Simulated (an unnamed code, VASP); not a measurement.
# CdSe: VASP beside the unnamed code, part 2 of 3

One calculation is typed for both programs; each brings its own data sets. How far apart do they land? The cell is taken from a series of runs on this material, whose earlier steps may have relaxed, scaled, displaced or heated it; both programs get it as it stands.

VASP 6.6.1 and the unnamed code.

So far: The structure; VASP: zone-centre phonons, PBEsol, pair 1.

### 3. The unnamed code: zone-centre phonons, PBEsol, pair 1

Level of this step: the unnamed code beside VASP: Kohn-Sham DFT, plane waves, PBEsol (unnamed code).

The unnamed code runs on its PAW soft_1 files.

The same cell, functional and mesh now go to the unnamed code, which takes its cutoff from its data sets.

File input.yaml:

```yaml
crystal:
  lattice:
    - [4.3178422419, 0.0, 0.0]
    - [-2.158921121, 3.777132395, 0.0]
    - [0.0, 0.0, 24.4]
  atoms:
    - { symbol: Cd, position: [0.3341137096, 0.6682274193, 0.4168068193] }
    - { symbol: Se, position: [0.6658862904, 0.3317725807, 0.4028653119] }
  periodic: [true, true, false]
kpoints:
  mp_grid: { grid: [9, 9, 1] }
hamiltonian:
  xc: pbesol
  pseudopotentials: { kind: paw, paw: { folder: soft_1 }, xc_functional: pbe }
scf:
  occupations: { method: fixed }
output:
  eigenvalues: true
phonons:
  method: dfpt
```

Command:

```bash
$ dft run input.yaml --threads 4 --pin off --max-ram 16384MiB --backend cpu --events-out ev --progress --plain --runs-dir out
```

Numbers of over 12 decimals in the logs are rounded to 6 here.

Log:

```text
zone centre: on kpoints.mp_grid the ground state, and the responses unless they are solved on pairs of k-points, stand on 25 of the mesh's 81 k-points, reduced under 2 symmetry operations, with k and −k counted as one. Each operation leaves every solved displacement unchanged or reverses it
Engine: dft, aarch64-unknown-linux-gnu
Pseudopotentials: kind: paw
Pseudopotential: Cd, paw, valence charge 20, recommended cutoff 420 eV (normal), soft_1/Cd.paw
Pseudopotential: Se, paw, valence charge 16, recommended cutoff 420 eV (normal), soft_1/Se.paw
Functional definition: PBEsol
  exchange = pbesol_x
  correlation = pbesol_c
Crystal: 2 atoms, lattice volume = 397.941 Å³
Basis set: ecut = 420 eV, 7807 PW (Γ), exchange–correlation on 60×60×360 points (8 copies of the dense FFT grid, shifted against one another)
Bands: 22, of which v1, the nominal top of the filled ones, is band 18 counted from 1 (17 counted from 0)
Symmetry: 2 space group operations
k-points: 25 of 81 (time reversal used)
Non-local potential: Cd, projectors of the file, l = 0: 3, l = 1: 2, l = 2: 2, l = 3: 1
Non-local potential: Se, projectors of the file, l = 0: 2, l = 1: 2, l = 2: 3, l = 3: 1
PAW form: soft (Blöchl's): semilocal exchange-correlation on the pseudo side does not see the compensation charge
PAW frozen core: Cd, regenerated for the run's functional, and the local potential with it (the file was generated under x = pbe(κ = 0.804, μ = 0.219515), c = pbe(β = 0.066725))
PAW frozen core: Se, regenerated for the run's functional, and the local potential with it (the file was generated under x = pbe(κ = 0.804, μ = 0.219515), c = pbe(β = 0.066725))
PAW one-centre angular grid: Cd, 590 points (default); XC on 64 Gauss nodes
PAW one-centre angular grid: Se, 590 points (default); XC on 64 Gauss nodes
Initial density: superposition of atomic densities (neutral atoms: chi_scale 0, normalization atom)
Initial wavefunctions: pseudopotential atomic-orbital guess
Functional: x = pbesol(κ = 0.804, μ = 0.123457), c = pbesol(β = 0.046)
SCF iter   1: F=—  HF=-13609.415143 eV  |F-HF|=—  |Δ(HF+E_count)|=         —  Δρ=1.37e-2  dr2=1.82e0  ethr=3.10e-3  ⟨swp⟩=6.8  Hψ=2559  notcnv=0  defer=44
preconditioner: auto → Resta (q_TF=auto, 1.828 Å⁻¹)  ε∞=1.5  [insulator: Δε(μ)=1.778 eV  Ē_g=11.006 eV  n_scr=44 (ndim 8)  ℏωp=7.9 eV  f_vac=0.814  ε∞_Penn≈1.5  vacuum switching on, ρ_ref=8.8e-3 e/Å³]
SCF iter   2: F=—  HF=-13608.893620 eV  |F-HF|=—  |Δ(HF+E_count)|=   5.22e-1  Δρ=6.07e-3  dr2=1.87e-1  ethr=3.10e-3  ⟨swp⟩=3.9  Hψ=1207  notcnv=0  defer=50
SCF iter   3: F=—  HF=-13608.844755 eV  |F-HF|=—  |Δ(HF+E_count)|=   4.89e-2  Δρ=2.55e-3  dr2=3.49e-2  ethr=5.19e-4  ⟨swp⟩=3.7  Hψ=1330  notcnv=0  defer=50
SCF iter   4: F=—  HF=-13608.841434 eV  |F-HF|=—  |Δ(HF+E_count)|=   3.32e-3  Δρ=1.06e-3  dr2=7.87e-3  ethr=9.70e-5  ⟨swp⟩=3.3  Hψ=1022  notcnv=0  defer=50
SCF iter   5: F=—  HF=-13608.839854 eV  |F-HF|=—  |Δ(HF+E_count)|=   1.58e-3  Δρ=3.26e-4  dr2=3.26e-4  ethr=2.19e-5  ⟨swp⟩=3.8  Hψ=1133  notcnv=0  defer=50
SCF iter   6: F=—  HF=-13608.839964 eV  |F-HF|=—  |Δ(HF+E_count)|=   1.10e-4  Δρ=8.54e-5  dr2=2.37e-5  ethr=9.05e-7  ⟨swp⟩=2.4  Hψ=1111  notcnv=0  defer=50
SCF iter   7: F=—  HF=-13608.839941 eV  |F-HF|=—  |Δ(HF+E_count)|=   2.30e-5  Δρ=3.10e-5  dr2=3.24e-6  ethr=6.57e-8  ⟨swp⟩=3.0  Hψ=1086  notcnv=0  defer=50
SCF iter   8: F=—  HF=-13608.839978 eV  |F-HF|=—  |Δ(HF+E_count)|=   3.69e-5  Δρ=6.56e-6  dr2=9.79e-8  ethr=9.00e-9  ⟨swp⟩=2.9  Hψ=1004  notcnv=0  defer=50
SCF iter   9: F=—  HF=-13608.839978 eV  |F-HF|=—  |Δ(HF+E_count)|=   4.82e-8  Δρ=1.64e-6  dr2=6.62e-9  ethr=2.72e-10  ⟨swp⟩=3.2  Hψ=1163  notcnv=0  defer=50
SCF iter  10: F=—  HF=-13608.839978 eV  |F-HF|=—  |Δ(HF+E_count)|=   3.74e-9  Δρ=3.74e-7  dr2=4.04e-10  ethr=1.84e-11  ⟨swp⟩=3.1  Hψ=1060  notcnv=0  defer=50
SCF iter  11: F=-13608.839978 eV  HF=-13608.839978 eV  |F-HF|=3.64e-12  |Δ(HF+E_count)|=  4.33e-10  Δρ=9.59e-8  dr2=3.04e-11  ethr=1.00e-12  ⟨swp⟩=21.1  Hψ=5004  notcnv=0
SCF 1 converged in 11 iterations: F = -13608.839978 eV  dr2 = 3.04e-11
  greatest PAW one-centre occupation: 1.000 electrons in one spin orbital (limit 2), on the Cd atom at site 0 (counted from 0), in its partial waves of l = 0
DFPT response loops at Γ: preconditioner auto → none (the input reference at scf.mixing.eps_inf says where Resta's filter doesn't serve); β = 0.50; Broyden in place of MSR1
SCF converged after 11 iterations
Free energy (F): -13608.839978 eV
Harris-Foulkes:  -13608.839978 eV  (|F-HF|=3.64e-12)
Internal energy: -13608.839978 eV  (E = F + TS)
E sigma→0 (E₀):  -13608.839978 eV
Fermi energy:    -5.615530 eV
--- Per-component energies (eV) ---
  E_band       = -1353.020961
  E_kinetic    = 551.321888
  E_local      = -45769.537406  (includes V_loc(G=0)·N_el)
  E_nonlocal   = -229.902407
  E_hartree    = 22562.981547
  E_xc         = -239.370201
  E_vxc        = -285.012185  (∫ρ·V_xc dr)
  E_paw        = -6115.913496  (= ΣΔE_a)
  E_vpaw       = -745.854341  (= ΣTr[D̂ρ^β])
  E_aug_tail   = -0.000039  (compensation charges beyond the density's cutoff)
  E_ewald      = 15630.229722
  E_core_change = 1.350413  (= ΣΔE_core)
  E_smearing   = -0.000000  (= −TS)
  E_closure    = -0.000000  (closes the sum)
  Σ components = -13608.839978   (vs F -13608.839978, Δ=0.00e0)
--- Band table (eV; the first three rows and the last of 25) ---
  k-point 0: bands = [... 14 lower, -12.9202, -7.0553, -5.6842, -5.6155, -4.3544, -0.9861 (-0.9876°), 0.0007, 0.1417]
  k-point 1: bands = [... 14 lower, -12.9068, -7.0304, -6.4546, -5.7988, -3.5954, -0.8943 (-0.8954°), 0.0528, 0.2460]
  k-point 2: bands = [... 14 lower, -12.8728, -7.8190, -6.6117, -6.2170, -2.7324, -0.8479 (-0.8480°), 0.1268, 0.4699]
  k-point 24: bands = [... 14 lower, -12.7527, -8.9620, -7.4161, -6.1151, -1.8015, -0.5854 (-0.5854°), 0.3593, 1.2109]
  ° read free of the cell's end (the report's vacuum.weakly_bound_levels)
--- Phonons (Γ-DFPT): 6 representative perturbations + reference, on 25 of 81 k-points (Σ response iterations 24) ---
  k mesh reduced under 2 symmetry operations, with k and −k counted as one. Each operation leaves every solved displacement unchanged or reverses it
  ASR residual: 9.871e-5 → 0.000e0 eV/Å²; symmetrization residual: 1.769e-5 eV/Å²
  ASR residual per site (eV/Å²): 9.87e-5 4.11e-5
  Γ frequencies (cm⁻¹): 0.00 0.00 0.00 60.04 215.12 216.32
  non-analytic LO–TO correction: not included (Born effective charges unavailable; polar crystals: no LO–TO splitting at Γ)
```

Run time: 46 s. Hardware: 4 threads of Arm Neoverse V1, shared host; peak memory 1.2 GiB.

### 4. Comparison

Known differences besides the potentials themselves: fixed occupations in the unnamed code, narrow Gaussian smearing in VASP; the unnamed code cuts the interaction across the vacuum, VASP repeats the sheet without a dipole correction; the data sets hold 36 valence electrons in the unnamed code (on its PAW soft_1 files) and 18 in VASP; the cutoff is 420 eV in the unnamed code and 500 eV in VASP; the unnamed code makes its cores anew for this functional, VASP keeps those of its PBE data sets. Total energies have different zeros and are not compared.

Both answers:

| quantity | unnamed code | VASP | difference |
| --- | --- | --- | --- |
| optical mode 1 (cm⁻¹) | 60.0 | 56.4 | +6.54 % |
| optical mode 2 (cm⁻¹) | 215.1 | 218.7 | -1.63 % |
| optical mode 3 (cm⁻¹) | 216.3 | 220.1 | -1.70 % |

Modes are paired by rising frequency, not by their patterns, so a pair may set unlike modes beside each other; they are those without the splitting of longitudinal modes. Where the cell holds vacuum, a pressure given here is an average over it and none of the material.

### 5. The unnamed code: zone-centre phonons, PBEsol, pair 2

Second derivatives magnify differences that forces hide, and they need a tight electronic threshold.

The cell is taken from a series of runs on this material, whose earlier steps may have relaxed, scaled, displaced or heated it; both programs get it as it stands.

input.yaml, the sections that differ from step 3:

```yaml
crystal:
  lattice:
    - [4.36145681, 0.0, 0.0]
    - [-2.180728405, 3.739361071, 0.0]
    - [0.0, 0.0, 24.4]
  atoms:
    - { symbol: Cd, position: [0.3325427691, 0.6650855382, 0.4168084712] }
    - { symbol: Se, position: [0.6674572309, 0.3349144618, 0.40286366] }
  periodic: [true, true, false]
# kpoints, hamiltonian, scf, output, phonons: as in step 3
```

Log:

```text
[...]
Crystal: 2 atoms, lattice volume = 397.941 Å³
Basis set: ecut = 420 eV, 7803 PW (Γ), exchange–correlation on 60×60×360 points (8 copies of the dense FFT grid, shifted against one another)
Bands: 22, of which v1, the nominal top of the filled ones, is band 18 counted from 1 (17 counted from 0)
Symmetry: 2 space group operations
k-points: 25 of 81 (time reversal used)
[...]
k-point 2: bands = [... 14 lower, -12.8679, -7.7644, -6.6030, -6.2943, -2.7713, -0.8515 (-0.8516°), 0.1355, 0.4684]
  k-point 24: bands = [... 14 lower, -12.7660, -8.9783, -7.3861, -6.1224, -1.7897, -0.5485 (-0.5485°), 0.4241, 1.2240]
  ° read free of the cell's end (the report's vacuum.weakly_bound_levels)
[...]
ASR residual: 8.811e-5 → 0.000e0 eV/Å²; symmetrization residual: 7.614e-6 eV/Å²
  ASR residual per site (eV/Å²): 8.81e-5 3.94e-5
  Γ frequencies (cm⁻¹): 0.00 0.00 0.00 60.06 215.16 216.26
[...]
[key lines of the parts left out:]
SCF converged after 11 iterations
Free energy (F): -13608.839983 eV
Fermi energy:    -5.616328 eV
```

Wall time 51 s (4 threads of Arm Neoverse V1, shared host); peak memory 1.2 GiB.

### 6. VASP: zone-centre phonons, PBEsol, pair 2

The same cell, functional and mesh now go to VASP, with its own data sets.

File INCAR:

```
SYSTEM = CdSe
PREC = Accurate
ENCUT = 500
EDIFF = 1E-08
NELM = 120
ISMEAR = 0
SIGMA = 0.01
LREAL = .FALSE.
ALGO = Normal
GGA = PS
NBANDS = 15
LORBIT = 11
LWAVE = .FALSE.
LCHARG = .FALSE.
ISIF = 2
IBRION = 8
LASPH = .TRUE.
GGA_COMPAT = .FALSE.
EFERMI = MIDGAP
NELMDL = -8
KPAR = 2
```

File POSCAR:

```
CdSe
1.0
    4.3614568100      0.0000000000      0.0000000000
   -2.1807284050      3.7393610710      0.0000000000
    0.0000000000      0.0000000000     24.4000000000
Cd Se
1 1
Direct
    0.3325427691      0.6650855382      0.4168084712
    0.6674572309      0.3349144618      0.4028636600
```

File KPOINTS:

```
Automatic mesh
0
Gamma
9 9 1
0 0 0
```

The projector-augmented-wave data sets are Cd and Se (PBE family, release 64).

Command:

```bash
$ mpirun -np 2 vasp_std
```

Log:

```text
[banner, memory and clock lines left out]
running    2 mpi-ranks, on    1 nodes
[...]
[... a notice as in an earlier step ...]

 LDA part: xc-table for (Slater+PW92), standard interpolation
 POSCAR, INCAR and KPOINTS ok, starting setup
[...]
entering main loop
       N       E                     dE             d eps       ncg     rms          rms(c)
DAV:   1     0.143581077871E+03    0.14358E+03   -0.51315E+03   750   0.769E+02
DAV:   2     0.857509017960E+01   -0.13501E+03   -0.12473E+03  1008   0.181E+02
DAV:   3    -0.582300373189E+01   -0.14398E+02   -0.14306E+02   850   0.765E+01
DAV:   4    -0.609800328286E+01   -0.27500E+00   -0.27456E+00   932   0.106E+01
[...]
DAV:  27    -0.553231212207E+01   -0.37635E-07    0.10773E-09   732   0.467E-05    0.186E-05
DAV:  28    -0.553231213654E+01   -0.14471E-07    0.12301E-09   683   0.409E-05    0.114E-05
DAV:  29    -0.553231213962E+01   -0.30741E-08    0.13096E-09   655   0.274E-05
   1 F= -.55323121E+01 E0= -.55323121E+01  d E =0.000000E+00
[...]
RMM:  11    -0.836765324209E-01   -0.10963E-06   -0.45243E-09  1329   0.299E-05    0.432E-06
RMM:  12    -0.836765209213E-01    0.11500E-07   -0.19255E-09  1312   0.738E-06    0.171E-06
RMM:  13    -0.836765196226E-01    0.12987E-08   -0.55658E-09  1277   0.577E-06    0.755E-07
 first order change of Fermi-energy   0.77128E+00
 force on displaced ion       2 direction 2 :   0.000  -8.177   0.008
 Linear response progress:
  Degree of freedom:   6/  6
       N       E                     dE             d eps       ncg     rms          rms(c)
RMM:   1    -0.108054650985E+00   -0.10805E+00    0.73693E-02  1708   0.123E+00
RMM:   2    -0.106837279868E+00    0.12174E-02   -0.16162E-03  1182   0.244E-01    0.642E-02
RMM:   3    -0.106881890954E+00   -0.44611E-04   -0.88954E-05  1383   0.564E-02    0.405E-02
RMM:   4    -0.106973078697E+00   -0.91188E-04   -0.55746E-05  1418   0.353E-02    0.130E-02
[...]
RMM:  14    -0.106944922901E+00   -0.49769E-07   -0.18170E-09  1468   0.304E-05    0.726E-06
RMM:  15    -0.106944975622E+00   -0.52721E-07    0.70668E-09  1524   0.503E-05    0.426E-06
RMM:  16    -0.106944976146E+00   -0.52350E-09    0.23225E-08  1387   0.159E-05    0.283E-06
 first order change of Fermi-energy  -0.64188E+00
 force on displaced ion       2 direction 3 :   0.000   0.012  -0.562
 Linear response finished
```

From OUTCAR (step 6):

```text
  Total        0.3565067      0.5141897      0.0041594      0.0000000     -0.0003923      0.0000000
  in kB        1.4353553      2.0702135      0.0167466      0.0000000     -0.0015796      0.0000000
  external PRESSURE =       1.1741051 kB  Pullay stress =       0.0000000 kB

 POSITION                                       TOTAL-FORCE (eV/Angst)
 -----------------------------------------------------------------------------------
      0.00000      2.48699     10.17013         0.000000     -0.001264      0.024153
      2.18073      1.25237      9.82987        -0.000000      0.001264     -0.024153
 -----------------------------------------------------------------------------------
    total drift:                                0.000001     -0.000379      0.000345

[... 1 part as in an earlier step ...]

[... 1 further part left out ...]
```

### 7. Comparison

What differs besides the data sets and the points named for the pairs above, as far as they apply: the data sets hold 36 valence electrons in the unnamed code (on its PAW soft_1 files) and 18 in VASP. Total energies have different zeros and are not compared.

The two programs side by side:

| quantity | unnamed code | VASP | difference |
| --- | --- | --- | --- |
| optical mode 1 (cm⁻¹) | 60.1 | 56.4 | +6.52 % |
| optical mode 2 (cm⁻¹) | 215.2 | 218.7 | -1.62 % |
| optical mode 3 (cm⁻¹) | 216.3 | 220.0 | -1.70 % |

Modes are paired by rising frequency, not by their patterns, so a pair may set unlike modes beside each other; they are those without the splitting of longitudinal modes. Where the cell holds vacuum, a pressure given here is an average over it and none of the material.

(Part 2 of 3 ends here.)

[Lines on the potential files, build, host, timing and source positions are cut from VASP's logs without a mark.]

[Logs are printed without paths, hosts, clocks, repeated set-up lines and the standing remarks that a program may print on its own settings, such as how far it seeks lower states.]

[Hosts, paths, dates, database ids (printed as entryN), source tags and the programs' standing remarks are cut or masked in the printed files.]

[VASP runs that did not converge can be left out without a line of their own.]
